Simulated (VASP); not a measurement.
# NaF (Fm-3m) in VASP: single point with PBE

Aim: the single point of NaF with PBE.

Program: VASP 6.6.1. These are calculated values, not measurements. Logs are shortened: lines on timing, memory, paths and dates and some standing lists are left out, and cuts for length are marked.

## 1. The crystal as given

The structure is cubic, space group Fm-3m (No. 225). The conventional cell has a = 4.701 Å, b = 4.701 Å, c = 4.701 Å, α = 90.00°, β = 90.00°, γ = 90.00°. Na (site symmetry m-3m) has 6 F at 2.35 Å as nearest neighbours. F (site symmetry m-3m) has 6 Na at 2.35 Å as nearest neighbours.

The cell was built by a generator and needn't be a form met in nature.

## 2. Single point, PBE

Input file INCAR:

```
  PREC = Accurate
  ENCUT = 520
  EDIFF = 1E-6
  ISMEAR = -1
  SIGMA = 0.01
  LREAL = False
  LASPH = True
  NELM = 80
  ALGO = Normal
  ISIF = 2
  LWAVE = False
  LCHARG = False
  GGA = PE
  NBANDS = 38
```

Input file KPOINTS:

```
Automatic mesh
0
Gamma
  2 2 2
```

Input file POSCAR:

```
NaF
1.0
    4.7009767100      0.0000000000      0.0000000000
    0.0000000000      4.7009767100      0.0000000000
    0.0000000000      0.0000000000      4.7009767100
Na F
4 4
Direct
    0.0000000000      0.0000000000      0.0000000000
    0.0000000000      0.5000000000      0.5000000000
    0.5000000000      0.0000000000      0.5000000000
    0.5000000000      0.5000000000      0.0000000000
    0.0000000000      0.0000000000      0.5000000000
    0.0000000000      0.5000000000      0.0000000000
    0.5000000000      0.0000000000      0.0000000000
    0.5000000000      0.5000000000      0.5000000000
```

Potentials or basis: VASP PAW PBE potentials, release 64 (Na_pv, F).

Started as:

```console
$ cat potpaw_PBE.64/Na_pv/POTCAR potpaw_PBE.64/F/POTCAR > POTCAR
$ mpirun -np 1 vasp_std > vasp.out
```

OUTCAR:

```text
PREC = Accurate
   ENCUT = 520
   EDIFF = 1E-6
   ISMEAR = -1
   LREAL = False
   LASPH = True
   NELM = 80
   ISIF = 2
   GGA = PE

 ion  position               nearest neighbor table
   1  0.000  0.000  0.000-
   2  0.000  0.500  0.500-
   3  0.500  0.000  0.500-
   4  0.500  0.500  0.000-
   5  0.000  0.000  0.500-
   6  0.000  0.500  0.000-
   7  0.500  0.000  0.000-
   8  0.500  0.500  0.500-

  LATTYP: Found a simple cubic cell.
 ALAT       =     4.7009767100

  Lattice vectors:

 A1 = (   4.7009767100,   0.0000000000,   0.0000000000)
 A2 = (   0.0000000000,   4.7009767100,   0.0000000000)
 A3 = (   0.0000000000,   0.0000000000,   4.7009767100)

Analysis of symmetry for initial positions (statically):
=====================================================================
 Subroutine PRICEL returns following result:

  LATTYP: Found a face centered cubic cell.
 ALAT       =     4.7009767100

  Lattice vectors:

 A1 = (   2.3504883550,  -2.3504883550,   0.0000000000)
 A2 = (   2.3504883550,   0.0000000000,   2.3504883550)
 A3 = (   0.0000000000,  -2.3504883550,   2.3504883550)

   4 primitive cells build up your supercell.

 Routine SETGRP: Setting up the symmetry group for a
 simple cubic supercell.

 Subroutine GETGRP returns: Found 48 space group operations
 (whereof 48 operations were pure point group operations)
 out of a pool of 48 trial point group operations.

The static configuration has the point symmetry O_h .

Analysis of symmetry for dynamics (positions and initial velocities):
=====================================================================
 Subroutine PRICEL returns following result:

  LATTYP: Found a face centered cubic cell.
 ALAT       =     4.7009767100

  Lattice vectors:

 A1 = (   2.3504883550,  -2.3504883550,   0.0000000000)
 A2 = (   2.3504883550,   0.0000000000,   2.3504883550)
 A3 = (   0.0000000000,  -2.3504883550,   2.3504883550)

   4 primitive cells build up your supercell.

 Routine SETGRP: Setting up the symmetry group for a
 simple cubic supercell.

 Subroutine GETGRP returns: Found 48 space group operations
 (whereof 48 operations were pure point group operations)
 out of a pool of 48 trial point group operations.

The dynamic configuration has the point symmetry O_h .

 Subroutine INISYM returns: Found 48 space group operations
 (whereof 48 operations are pure point group operations),
 and found     4 'primitive' translations

----------------------------------------------------------------------------------------

                                     Primitive cell

  volume of cell :      25.9719

  direct lattice vectors                    reciprocal lattice vectors
     2.350488355 -2.350488355  0.000000000     0.212721752 -0.212721752 -0.212721752
     2.350488355  0.000000000  2.350488355     0.212721752  0.212721752  0.212721752
     0.000000000 -2.350488355  2.350488355    -0.212721752 -0.212721752  0.212721752

  length of vectors
     3.324092510  3.324092510  3.324092510     0.368444882  0.368444882  0.368444882

  position of ions in fractional coordinates (direct lattice)
     0.000000000  0.000000000  0.000000000
     0.500000000  0.500000000  0.500000000

  ion indices of the primitive-cell ions
   primitive index   ion index
                 1           1
                 2           5

----------------------------------------------------------------------------------------

 KPOINTS: Automatic mesh

Automatic generation of k-mesh.
 Grid dimensions read from file:
 generate k-points for:    2    2    2

 Generating k-lattice:

  Cartesian coordinates                     Fractional coordinates (reciprocal lattice)
     0.106360876  0.000000000  0.000000000     0.500000000  0.000000000  0.000000000
     0.000000000  0.106360876  0.000000000     0.000000000  0.500000000  0.000000000
     0.000000000  0.000000000  0.106360876     0.000000000  0.000000000  0.500000000

  Length of vectors
     0.106360876  0.106360876  0.106360876

  Shift w.r.t. Gamma in fractional coordinates (k-lattice)
     0.000000000  0.000000000  0.000000000

 Subroutine IBZKPT returns following result:
 ===========================================

 Found      4 irreducible k-points:

 Following reciprocal coordinates:
            Coordinates               Weight
  0.000000  0.000000  0.000000      1.000000
  0.500000  0.000000  0.000000      3.000000
  0.500000  0.500000  0.000000      3.000000
  0.500000  0.500000  0.500000      1.000000
   k-points           NKPTS =      4   k-points in BZ     NKDIM =      4   number of bands    NBANDS=     38
   number of dos      NEDOS =    301   number of ions     NIONS =      8
   total plane-waves  NPLWV =  46656
   dimension x,y,z NGX =    36 NGY =   36 NGZ =   36
   dimension x,y,z NGXF=    72 NGYF=   72 NGZF=   72
   ions per type =               4   4
   NGX,Y,Z   is equivalent  to a cutoff of  12.73, 12.73, 12.73 a.u.
   NGXF,Y,Z  is equivalent  to a cutoff of  25.46, 25.46, 25.46 a.u.
 SYSTEM =  unknown system
   PREC   = accura    normal or accurate (medium, high low for compatibility)
   ISTART =      0    job   : 0-new  1-cont  2-samecut
   ICHARG =      2    charge: 1-file 2-atom 10-const
   ISPIN  =      1    spin polarized calculation?
   LNONCOLLINEAR =      F non collinear calculations
   LSORBIT =      F    spin-orbit coupling
   LASPH  =      T    aspherical Exc in radial PAW
   ENCUT  =  520.0 eV  38.22 Ry    6.18 a.u.   8.74  8.74  8.74*2*pi/ulx,y,z
   NELM   =     80;   NELMIN=  2; NELMDL= -5     # of ELM steps
   EDIFF  = 0.1E-05   stopping-criterion for ELM
   LREAL  =      F    real-space projection
   EDIFFG = 0.1E-04   stopping-criterion for IOM
   NSW    =      0    number of steps for IOM
   IBRION =     -1    ionic relax: 0-MD 1-quasi-New 2-CG
   NFREE  =      0    steps in history (QN), initial steepest desc. (CG)
   ISIF   =      2    stress and relaxation
   ISYM   =      2    0-nonsym 1-usesym 2-fastsym
   POTIM  = 0.5000    time-step for ionic-motion
   TEBEG  =    0.0;   TEEND  =   0.0 temperature during run
   PSTRESS=    0.0 pullay stress
   NELECT =      56.0000    total number of electrons
   NUPDOWN=      -1.0000    fix difference up-down
   EMIN   =  10.00;   EMAX   =-10.00  energy-range for DOS
   EFERMI =   0.00;   METHOD = LEGACY
   ISMEAR =    -1;   SIGMA  =   0.01  broadening in eV -4-tet -1-fermi 0-gaus
   EFERMI_NEDOS =   21; number of points for ismear=-14 and -15
   IALGO  =     38    algorithm
   IMIX   =      4    mixing-type and parameters
     AMIX     =   0.40;   BMIX     =  1.00
     AMIX_MAG =   1.60;   BMIX_MAG =  1.00
  volume/ion in A,a.u.               =      12.99        87.63
  Fermi-wavevector in a.u.,A,eV,Ry     =   1.332343  2.517763 24.152220  1.775138
  Thomas-Fermi vector in A             =   2.461285
   LORBIT       =      0    0 simple, 1 ext, 2 COOP (PROOUT), +10 PAW based schemes
   GGA     = PE    functional components
   LHFCALC =     F    Hartree Fock is set to
   AEXX    =    0.0000 exact exchange contribution
   IVDW    =     0    specifies the selected vdW correction
   LEPSILON=     F    determine dielectric tensor
   LRPA    =     F    only Hartree local field effects (RPA)
 non-spin polarized calculation
  energy-cutoff  :      520.00
  volume of cell :      103.89
 maximum number of plane-waves:      2826
 NGX is ok and might be reduce to    36
   NGX = 17   NGY = 17   NGZ = 17

 number of electron      56.0000048 magnetization

 Free energy of the ion-electron system (eV)
  ---------------------------------------------------
  ext. energy  EPLUGINS =         0.00000000
  ---------------------------------------------------
  free energy    TOTEN  =       -34.26706571 eV

  energy without entropy =      -34.26706571  energy(sigma->0) =      -34.26706571

 E-fermi :  -2.0228     XC(G=0):  -8.9506

 val. band max:       -2.2616893673   @ k =   0.0000   0.0000   0.0000
 cond. band min:       3.8088769783   @ k =   0.0000   0.0000   0.0000
 fundamental gap:      6.0705663456
 Fermi energy:        -2.0228119484

 k-point     1 :       0.0000    0.0000    0.0000
  band No.  band energies     occupation
      1     -21.4622      2.00000
      2     -21.4622      2.00000
      3     -21.4622      2.00000
      4     -21.3879      2.00000
      5     -21.3879      2.00000
      6     -21.3879      2.00000
[... 30 lines left out ...]
     37      10.9181      0.00000
     38      10.9181      0.00000

 k-point     2 :       0.5000    0.0000    0.0000
  band No.  band energies     occupation
      1     -21.7525      2.00000
      2     -21.7525      2.00000
      3     -21.6865      2.00000
      4     -21.6865      2.00000
      5     -21.4248      2.00000
      6     -21.4248      2.00000
[... 30 lines left out ...]
     37      12.5437      0.00000
     38      12.5437      0.00000

 k-point     3 :       0.5000    0.5000    0.0000
  band No.  band energies     occupation
      1     -21.8994      2.00000
      2     -21.8994      2.00000
      3     -21.8994      2.00000
      4     -21.8994      2.00000
      5     -21.3946      2.00000
      6     -21.3946      2.00000
[... 30 lines left out ...]
     37      14.3412      0.00000
     38      14.3412      0.00000

 k-point     4 :       0.5000    0.5000    0.5000
  band No.  band energies     occupation
      1     -22.0394      2.00000
      2     -22.0394      2.00000
      3     -22.0394      2.00000
      4     -22.0394      2.00000
      5     -21.3531      2.00000
      6     -21.3531      2.00000
[... 30 lines left out ...]
     37      17.3795      0.00000
     38      17.3795      0.00000

------------------------ aborting loop because EDIFF is reached ----------------------------------------

  FORCE on cell =-STRESS in cart. coord.  units (eV):
  Direction    XX          YY          ZZ          XY          YZ          ZX
  --------------------------------------------------------------------------------------
  -------------------------------------------------------------------------------------
  Total       -0.0605271     -0.0605271     -0.0605271     -0.0000000      0.0000000      0.0000000
  in kB       -0.9334602     -0.9334602     -0.9334602     -0.0000000      0.0000000      0.0000000
  external PRESSURE =      -0.9334602 kB  Pullay stress =       0.0000000 kB

 VOLUME and BASIS-vectors are now :
 -----------------------------------------------------------------------------
  energy-cutoff  :      520.00
  volume of cell :      103.89
      direct lattice vectors                 reciprocal lattice vectors
     4.700976710  0.000000000  0.000000000     0.212721752  0.000000000  0.000000000
     0.000000000  4.700976710  0.000000000     0.000000000  0.212721752  0.000000000
     0.000000000  0.000000000  4.700976710     0.000000000  0.000000000  0.212721752

 POSITION                                       TOTAL-FORCE (eV/Angst)
 -----------------------------------------------------------------------------------
      0.00000      0.00000      0.00000         0.000000      0.000000     -0.000000
      0.00000      2.35049      2.35049        -0.000000     -0.000000     -0.000000
      2.35049      0.00000      2.35049         0.000000      0.000000     -0.000000
      2.35049      2.35049      0.00000         0.000000      0.000000      0.000000
      0.00000      0.00000      2.35049        -0.000000      0.000000     -0.000000
      0.00000      2.35049      0.00000         0.000000      0.000000      0.000000
      2.35049      0.00000      0.00000         0.000000     -0.000000      0.000000
      2.35049      2.35049      2.35049        -0.000000     -0.000000     -0.000000
 -----------------------------------------------------------------------------------
    total drift:                                0.000000      0.000000     -0.000000

  FREE ENERGIE OF THE ION-ELECTRON SYSTEM (eV)
  ---------------------------------------------------
  free  energy   TOTEN  =       -34.2670657093 eV

  energy  without entropy=      -34.2670657093  energy(sigma->0) =      -34.26706571
```

Run time: 12 s. Hardware: 1 thread of Intel Xeon Platinum 8375C at 2.90GHz (Ice Lake), shared host; peak memory 0.19 GiB.

What came out:

```
Free energy            : -34.2671 eV
Pressure               : -0.1 GPa
Band gap on the k mesh : 6.07 eV
```

Caveat: the k mesh is coarse (spacing up to 0.67 Å⁻¹), so the values aren't converged.
